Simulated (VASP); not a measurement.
Computed with PW91 GGA, VASP's PBE PAW potentials (set 64) (plane waves; VASP 6.6.1).

Input for VASP

POSCAR:
```
PbI2
1
    2.2853667277    -3.9583714522     0.0000000000
    2.2853667277     3.9583714522     0.0000000000
    0.0000000000     0.0000000000     7.4520709049
Pb I
1 2
Direct
  0.0000000000   1.0000000000   0.0000000000
  0.3333330000   0.6666670000   0.2451645929
  0.6666670000   0.3333330000   0.7548354071
```

### KPOINTS
```
kpoints
0
gamma
 6 6 3
```

### INCAR
```
# general
SYSTEM   =  PbI2
PREC     =  Accurate
ENCUT    =  520
LREAL    =  F
LASPH    =  T

# electronic loop
EDIFF    =  1E-7
NELM     =  100
ALGO     =  Normal
LMAXMIX  =  4

# smearing
ISMEAR   =  0
SIGMA    =  0.05

# functional
GGA      =  91

# ions
IBRION   =  2
NSW      =  30
ISIF     =  4
EDIFFG   =  -0.01

# output
LWAVE    =  F
LCHARG   =  F
```

POTCAR, in this order: Pb_d I (PBE.64 set). Program: vasp_std.

The run wrote:

### OSZICAR
```
       N       E                     dE             d eps       ncg     rms          rms(c)
DAV:   1     0.238141815920E+03    0.23814E+03   -0.11801E+04   612   0.136E+03
DAV:   2     0.125359877268E+02   -0.22561E+03   -0.22082E+03   714   0.326E+02
DAV:   3    -0.812807315241E+01   -0.20664E+02   -0.20412E+02   806   0.107E+02
DAV:   4    -0.882811813330E+01   -0.70004E+00   -0.69885E+00   856   0.246E+01
DAV:   5    -0.883978525386E+01   -0.11667E-01   -0.11666E-01   752   0.268E+00    0.344E+00
DAV:   6    -0.865518884699E+01    0.18460E+00   -0.47402E-01   790   0.611E+00    0.235E+00
DAV:   7    -0.865044712254E+01    0.47417E-02   -0.19075E-01   734   0.284E+00    0.105E+00
DAV:   8    -0.865196301364E+01   -0.15159E-02   -0.23820E-02   652   0.156E+00    0.230E-01
DAV:   9    -0.865209654288E+01   -0.13353E-03   -0.26879E-03   762   0.455E-01    0.801E-02
DAV:  10    -0.865218800678E+01   -0.91464E-04   -0.33532E-04   646   0.181E-01    0.310E-02
DAV:  11    -0.865220877073E+01   -0.20764E-04   -0.45259E-05   712   0.479E-02    0.124E-02
DAV:  12    -0.865220832939E+01    0.44134E-06   -0.11627E-05   764   0.283E-02    0.293E-03
DAV:  13    -0.865220840758E+01   -0.78184E-07   -0.11284E-06   660   0.770E-03    0.375E-03
DAV:  14    -0.865220845899E+01   -0.51415E-07   -0.17461E-07   492   0.378E-03
   1 F= -.86522085E+01 E0= -.86522085E+01  d E =-.865221E+01
       N       E                     dE             d eps       ncg     rms          rms(c)
DAV:   1    -0.865923304373E+01   -0.70246E-02   -0.35919E-01   612   0.271E+00    0.218E-01
DAV:   2    -0.866042827436E+01   -0.11952E-02   -0.14599E-02   668   0.803E-01    0.736E-02
DAV:   3    -0.866036651938E+01    0.61755E-04   -0.34641E-04   730   0.155E-01    0.554E-02
DAV:   4    -0.866033379773E+01    0.32722E-04   -0.90346E-05   704   0.785E-02    0.224E-02
DAV:   5    -0.866033200322E+01    0.17945E-05   -0.18730E-05   752   0.360E-02    0.741E-03
DAV:   6    -0.866033195522E+01    0.47994E-07   -0.10453E-06   780   0.898E-03    0.648E-03
DAV:   7    -0.866033191938E+01    0.35841E-07   -0.21331E-07   494   0.371E-03
   2 F= -.86603319E+01 E0= -.86603319E+01  d E =-.812346E-02
       N       E                     dE             d eps       ncg     rms          rms(c)
DAV:   1    -0.866512243843E+01   -0.47905E-02   -0.32263E+00   612   0.809E+00    0.643E-01
DAV:   2    -0.867607325881E+01   -0.10951E-01   -0.13396E-01   662   0.236E+00    0.233E-01
DAV:   3    -0.867550329788E+01    0.56996E-03   -0.32007E-03   734   0.450E-01    0.179E-01
DAV:   4    -0.867523067362E+01    0.27262E-03   -0.79066E-04   702   0.214E-01    0.723E-02
DAV:   5    -0.867521641585E+01    0.14258E-04   -0.16262E-04   778   0.111E-01    0.208E-02
DAV:   6    -0.867521717959E+01   -0.76375E-06   -0.11925E-05   836   0.297E-02    0.202E-02
DAV:   7    -0.867521743921E+01   -0.25962E-06   -0.16922E-06   626   0.106E-02    0.253E-03
DAV:   8    -0.867521754862E+01   -0.10941E-06   -0.76101E-07   668   0.637E-03    0.180E-03
DAV:   9    -0.867521753508E+01    0.13540E-07   -0.15195E-07   466   0.267E-03
   3 F= -.86752175E+01 E0= -.86752175E+01  d E =-.230091E-01
       N       E                     dE             d eps       ncg     rms          rms(c)
DAV:   1    -0.862198396397E+01    0.53234E-01   -0.12814E+01   612   0.160E+01    0.131E+00
DAV:   2    -0.866819044607E+01   -0.46206E-01   -0.56508E-01   678   0.469E+00    0.522E-01
DAV:   3    -0.866566912913E+01    0.25213E-02   -0.12784E-02   682   0.833E-01    0.411E-01
DAV:   4    -0.866464098035E+01    0.10281E-02   -0.30577E-03   718   0.375E-01    0.169E-01
DAV:   5    -0.866453957117E+01    0.10141E-03   -0.63703E-04   794   0.232E-01    0.385E-02
DAV:   6    -0.866454427001E+01   -0.46988E-05   -0.66060E-05   818   0.685E-02    0.387E-02
DAV:   7    -0.866454560744E+01   -0.13374E-05   -0.47917E-06   726   0.169E-02    0.808E-03
DAV:   8    -0.866454589126E+01   -0.28381E-06   -0.36304E-06   666   0.112E-02    0.424E-03
DAV:   9    -0.866454589900E+01   -0.77425E-08   -0.39567E-07   694   0.376E-03
   4 F= -.86645459E+01 E0= -.86645459E+01  d E =-.123374E-01
       N       E                     dE             d eps       ncg     rms          rms(c)
DAV:   1    -0.865846371090E+01    0.60822E-02   -0.62490E+00   612   0.113E+01    0.102E+00
DAV:   2    -0.867894490382E+01   -0.20481E-01   -0.25426E-01   658   0.320E+00    0.325E-01
DAV:   3    -0.867810155263E+01    0.84335E-03   -0.58227E-03   718   0.617E-01    0.248E-01
DAV:   4    -0.867754867211E+01    0.55288E-03   -0.13492E-03   702   0.292E-01    0.101E-01
DAV:   5    -0.867753520887E+01    0.13463E-04   -0.32224E-04   680   0.140E-01    0.226E-02
DAV:   6    -0.867753709089E+01   -0.18820E-05   -0.24306E-05   718   0.421E-02    0.205E-02
DAV:   7    -0.867753865020E+01   -0.15593E-05   -0.33160E-06   674   0.146E-02    0.772E-03
DAV:   8    -0.867753937943E+01   -0.72924E-06   -0.16226E-06   680   0.947E-03    0.125E-03
DAV:   9    -0.867753947497E+01   -0.95544E-07   -0.28138E-07   646   0.345E-03
   5 F= -.86775395E+01 E0= -.86775395E+01  d E =-.253310E-01
       N       E                     dE             d eps       ncg     rms          rms(c)
DAV:   1    -0.868441330500E+01   -0.68739E-02   -0.37400E-01   616   0.433E+00    0.408E-01
DAV:   2    -0.868100407503E+01    0.34092E-02   -0.14150E-02   680   0.110E+00    0.231E-01
DAV:   3    -0.867909278673E+01    0.19113E-02   -0.27618E-03   696   0.450E-01    0.103E-01
DAV:   4    -0.867888594306E+01    0.20684E-03   -0.54987E-04   884   0.255E-01    0.232E-02
DAV:   5    -0.867889212495E+01   -0.61819E-05   -0.52607E-05   848   0.623E-02    0.139E-02
DAV:   6    -0.867889608316E+01   -0.39582E-05   -0.36424E-06   644   0.153E-02    0.463E-03
DAV:   7    -0.867889764382E+01   -0.15607E-05   -0.13323E-06   682   0.712E-03    0.233E-03
DAV:   8    -0.867889781914E+01   -0.17532E-06   -0.19963E-07   552   0.343E-03    0.623E-04
DAV:   9    -0.867889788318E+01   -0.64042E-07   -0.90075E-08   484   0.203E-03
   6 F= -.86788979E+01 E0= -.86788979E+01  d E =-.135841E-02
       N       E                     dE             d eps       ncg     rms          rms(c)
DAV:   1    -0.870815804517E+01   -0.29260E-01   -0.19062E+00   616   0.978E+00    0.918E-01
DAV:   2    -0.869098723768E+01    0.17171E-01   -0.71761E-02   672   0.245E+00    0.521E-01
DAV:   3    -0.868122627345E+01    0.97610E-02   -0.14505E-02   720   0.874E-01    0.227E-01
DAV:   4    -0.868026403477E+01    0.96224E-03   -0.25519E-03   858   0.468E-01    0.535E-02
DAV:   5    -0.868028589593E+01   -0.21861E-04   -0.20993E-04   860   0.136E-01    0.302E-02
DAV:   6    -0.868030508691E+01   -0.19191E-04   -0.19880E-05   630   0.345E-02    0.105E-02
DAV:   7    -0.868031234886E+01   -0.72620E-05   -0.66699E-06   674   0.156E-02    0.506E-03
DAV:   8    -0.868031336445E+01   -0.10156E-05   -0.11430E-06   684   0.885E-03    0.127E-03
DAV:   9    -0.868031359160E+01   -0.22715E-06   -0.33162E-07   530   0.373E-03    0.326E-04
DAV:  10    -0.868031361229E+01   -0.20691E-07   -0.21922E-08   362   0.128E-03
   7 F= -.86803136E+01 E0= -.86803136E+01  d E =-.277414E-02
```

### OUTCAR
```
------------------------ aborting loop because EDIFF is reached ----------------------------------------
  FORCE on cell =-STRESS in cart. coord.  units (eV):
  Direction    XX          YY          ZZ          XY          YZ          ZX
  --------------------------------------------------------------------------------------
  Total        0.3522738      0.3522739      0.3294967      0.0000000      0.0000000     -0.0000000
  in kB        4.1861185      4.1861190      3.9154548      0.0000000      0.0000000     -0.0000000
  external PRESSURE =       4.0958974 kB  Pullay stress =       0.0000000 kB
  volume of cell :      134.83
      direct lattice vectors                 reciprocal lattice vectors
     2.312816334 -4.005915634 -0.000000000     0.216186643 -0.124815409  0.000000000
     2.312816334  4.005915634  0.000000000     0.216186643  0.124815409 -0.000000000
     0.000000000  0.000000000  7.276231032     0.000000000 -0.000000000  0.137433789
  FREE ENERGIE OF THE ION-ELECTRON SYSTEM (eV)
  ---------------------------------------------------
  free  energy   TOTEN  =        -8.6803136123 eV

  energy  without entropy=       -8.6803136123  energy(sigma->0) =       -8.68031361

 reached required accuracy - stopping structural energy minimisation
```
(Selected blocks of OUTCAR.)

### CONTCAR
```
PbI2
   1.00000000000000
     2.3128163337064400   -4.0059156339229540   -0.0000000000000000
     2.3128163337064400    4.0059156339229540    0.0000000000000000
     0.0000000000000000    0.0000000000000001    7.2762310315943859
  Pb              I
     1     2
Direct
     0.0000000000000000    0.0000000000000000    0.0000000000000000
     0.3333330000000032    0.6666669999999968    0.2574063903247140
     0.6666669999999968    0.3333330000000032    0.7425936096752860
```

Without a dispersion term in the relaxation, distances and binding between the weakly bound layers, chains or molecules are unreliable, and so is what depends on them.

The compound is PbI2 in the 1T layered structure. This cell is one point of a volume scan, at 0.94 of the reference volume. Symmetry was kept, so distortions that lower it aren't found.
